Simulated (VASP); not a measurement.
# CeF2 (P-3m1) in VASP: single point with PBEsol

Aim: the single point of CeF2 with PBEsol.

All numbers are computed with VASP 6.6.1; they aren't measurements. Logs are shortened: lines on timing, memory, paths and dates and some standing lists are left out, and cuts for length are marked.

## Step 1: Starting point

Symmetry: P-3m1, No. 164, trigonal system. Conventional cell: a = 3.379 Å, b = 3.379 Å, c = 5.434 Å, α = 90.00°, β = 90.00°, γ = 120.00°. Ce (site symmetry -3m) has 6 F at 2.40 Å as nearest neighbours. F (site symmetry 3m) is surrounded by 3 Ce at 2.40 Å.

The cell comes from a database or a generator and needn't be the stable form of this composition.

## Step 2: Single point, PBEsol, collinear spin, typed start

The input, INCAR:

```
SYSTEM = CeF2
  ALGO = Normal
  EDIFF = 1E-6
  ENCUT = 520
  GGA = PS
  ISIF = 2
  ISMEAR = 0
  ISPIN = 2
  LASPH = .TRUE.
  LCHARG = .FALSE.
  LMAXMIX = 6
  LORBIT = 11
  LREAL = .FALSE.
  LWAVE = .FALSE.
  MAGMOM = 1 0 0
  NBANDS = 24
  NELM = 150
  PREC = Accurate
  SIGMA = 0.05
```

The input, KPOINTS:

```
k-points
0
G
  10 10 6
  0 0 0
```

The input, POSCAR:

```
CeF2
1.0
    3.3787823060      0.0000000000      0.0000000000
   -1.6893911530      2.9261113109      0.0000000000
    0.0000000000      0.0000000000      5.4343982397
Ce F
1 2
Direct
    0.0000000000      0.0000000000      0.0000000000
    0.3333333333      0.6666666667      0.2576560947
    0.6666666667      0.3333333333      0.7423439053
```

Potentials or basis: VASP PAW PBE potentials, release 64 (Ce, F).

Launch:

```sh
cat potpaw_PBE.64/Ce/POTCAR potpaw_PBE.64/F/POTCAR > POTCAR
mpirun -np 1 vasp_std > vasp.out
```

OUTCAR:

```text
SYSTEM = CeF2
   EDIFF = 1E-6
   ENCUT = 520
   GGA = PS
   ISIF = 2
   ISMEAR = 0
   ISPIN = 2
   LASPH = .TRUE.
   LORBIT = 11
   LREAL = .FALSE.
   NELM = 150
   PREC = Accurate

 ion  position               nearest neighbor table
   1  0.000  0.000  0.000-   2 2.40   3 2.40   3 2.40   2 2.40   3 2.40   2 2.40
   2  0.333  0.667  0.258-   1 2.40   1 2.40   1 2.40
   3  0.667  0.333  0.742-   1 2.40   1 2.40   1 2.40

  LATTYP: Found a hexagonal cell.
 ALAT       =     3.3787823060
 C/A-ratio  =     1.6083895758

  Lattice vectors:

 A1 = (   3.3787823060,   0.0000000000,   0.0000000000)
 A2 = (  -1.6893911530,   2.9261113109,   0.0000000000)
 A3 = (   0.0000000000,   0.0000000000,   5.4343982397)

Analysis of symmetry for initial positions (statically):
=====================================================================
 Subroutine PRICEL returns:
 Original cell was already a primitive cell.

 Routine SETGRP: Setting up the symmetry group for a
 hexagonal supercell.

 Subroutine GETGRP returns: Found 12 space group operations
 (whereof 12 operations were pure point group operations)
 out of a pool of 24 trial point group operations.

The static configuration has the point symmetry D_3d.

Analysis of symmetry for dynamics (positions and initial velocities):
=====================================================================
 Subroutine PRICEL returns:
 Original cell was already a primitive cell.

 Routine SETGRP: Setting up the symmetry group for a
 hexagonal supercell.

 Subroutine GETGRP returns: Found 12 space group operations
 (whereof 12 operations were pure point group operations)
 out of a pool of 24 trial point group operations.

The dynamic configuration has the point symmetry D_3d.

Analysis of structural, dynamic, and magnetic symmetry:
=====================================================================
 Subroutine PRICEL returns:
 Original cell was already a primitive cell.

 Routine SETGRP: Setting up the symmetry group for a
 hexagonal supercell.

 Subroutine GETGRP returns: Found 12 space group operations
 (whereof 12 operations were pure point group operations)
 out of a pool of 24 trial point group operations.

The overall configuration has the point symmetry D_3d.

 Subroutine INISYM returns: Found 12 space group operations
[... 124 lines left out ...]
   GGA     = PS    functional components
   LHFCALC =     F    Hartree Fock is set to
   AEXX    =    0.0000 exact exchange contribution
   IVDW    =     0    specifies the selected vdW correction
   LEPSILON=     F    determine dielectric tensor
   LRPA    =     F    only Hartree local field effects (RPA)
 spin polarized calculation
 Gauss-broadening in eV      SIGMA  =   0.05
  energy-cutoff  :      520.00
  volume of cell :       53.73
 maximum number of plane-waves:      1466
 NGX is ok and might be reduce to    28
   NGX = 13   NGY = 13   NGZ = 21

 number of electron      26.0000012 magnetization       0.0134315

 number of electron      26.0000012 magnetization      -0.0021584

 Free energy of the ion-electron system (eV)
  ---------------------------------------------------
  ext. energy  EPLUGINS =         0.00000000
  ---------------------------------------------------
  free energy    TOTEN  =       -19.75713231 eV

  energy without entropy =      -19.75621617  energy(sigma->0) =      -19.75667424

 E-fermi :   5.3292     XC(G=0):  -9.5487

 val. band max:        5.2778884749   @ k =   0.3000   0.3000   0.5000
 cond. band min:       5.3817299781   @ k =   0.3000   0.3000   0.0000
 fundamental gap:      0.1038415033
 Fermi energy:         5.3291714032

 spin component 1

 k-point     1 :       0.0000    0.0000    0.0000
  band No.  band energies     occupation
      1     -29.9984      1.00000
      2     -20.2299      1.00000
      3     -19.6529      1.00000
      4     -11.8790      1.00000
      5     -11.6851      1.00000
      6     -11.6851      1.00000
[... 637 lines left out ...]
     23      11.0407      0.00000
     24      12.2086      0.00000

 [... further k-points ...]

 spin component 2

 k-point     1 :       0.0000    0.0000    0.0000
  band No.  band energies     occupation
      1     -29.9993      1.00000
      2     -20.2298      1.00000
      3     -19.6528      1.00000
      4     -11.8796      1.00000
      5     -11.6859      1.00000
      6     -11.6859      1.00000
[... 637 lines left out ...]
     23      11.0401      0.00000
     24      12.2079      0.00000

 [... further k-points ...]

------------------------ aborting loop because EDIFF is reached ----------------------------------------

  FORCE on cell =-STRESS in cart. coord.  units (eV):
  Direction    XX          YY          ZZ          XY          YZ          ZX
  --------------------------------------------------------------------------------------
  -------------------------------------------------------------------------------------
  Total       -0.0876837     -0.0876837     -0.0477802     -0.0000000     -0.0000000      0.0000000
  in kB       -2.6147293     -2.6147293     -1.4248073     -0.0000000     -0.0000000      0.0000000
  external PRESSURE =      -2.2180886 kB  Pullay stress =       0.0000000 kB

 VOLUME and BASIS-vectors are now :
 -----------------------------------------------------------------------------
  energy-cutoff  :      520.00
  volume of cell :       53.73
      direct lattice vectors                 reciprocal lattice vectors
     3.378782306  0.000000000  0.000000000     0.295964614  0.170875249  0.000000000
    -1.689391153  2.926111311  0.000000000     0.000000000  0.341750499  0.000000000
     0.000000000  0.000000000  5.434398240     0.000000000  0.000000000  0.184013014

 POSITION                                       TOTAL-FORCE (eV/Angst)
 -----------------------------------------------------------------------------------
      0.00000      0.00000      0.00000        -0.000000      0.000000      0.000000
     -0.00000      1.95074      1.40021        -0.000000     -0.000000      0.007968
      1.68939      0.97537      4.03419         0.000000      0.000000     -0.007968
 -----------------------------------------------------------------------------------
    total drift:                                0.000000     -0.000000      0.000000

  FREE ENERGIE OF THE ION-ELECTRON SYSTEM (eV)
  ---------------------------------------------------
  free  energy   TOTEN  =       -19.7571323108 eV

  energy  without entropy=      -19.7562161712  energy(sigma->0) =      -19.75667424

 total charge

# of ion       s       p       d       f       tot
--------------------------------------------------
    1        2.005   5.705   0.901   1.162   9.772
    2        1.738   4.332   0.000   0.000   6.070
    3        1.738   4.332   0.000   0.000   6.070
--------------------------------------------------
tot          5.481  14.369   0.901   1.162  21.913

 magnetization (x)

# of ion       s       p       d       f       tot
--------------------------------------------------
    1        0.000   0.000   0.000  -0.001  -0.000
    2        0.000   0.000   0.000   0.000   0.000
    3        0.000   0.000   0.000   0.000   0.000
--------------------------------------------------
tot          0.000   0.000   0.000  -0.001  -0.000
```

Wall time 6.5 min (1 thread of Intel Xeon Platinum 8259CL at 2.50GHz (Skylake/Cascade Lake), shared host); peak memory 0.31 GiB.

What came out:

| Item | Value |
| --- | --- |
| Free energy | -19.7571 eV |
| Pressure | -0.2 GPa |
| Largest force | 0.008 eV/Å |
| Band gap on the k mesh | 0.10 eV, indirect (least direct gap 0.12 eV) |
| Net moment | 0.00 μB per cell |
| Valence electrons inside the program's atomic spheres | Ce 9.77; F 6.07 |

Forces on the atoms (eV/Å):
```
Ce   0.000  0.000  0.000
F    0.000  0.000  0.008
F    0.000  0.000 -0.008
```

Caveat: the magnetic or orbital state may not be the lowest; the PAW data sets were made with another functional, which shifts forces and pressure a little; spin-orbit coupling is left out, which moves the levels of the heavy elements; without U or exact exchange the f levels are misplaced, which can close gaps and shift moments and volumes.
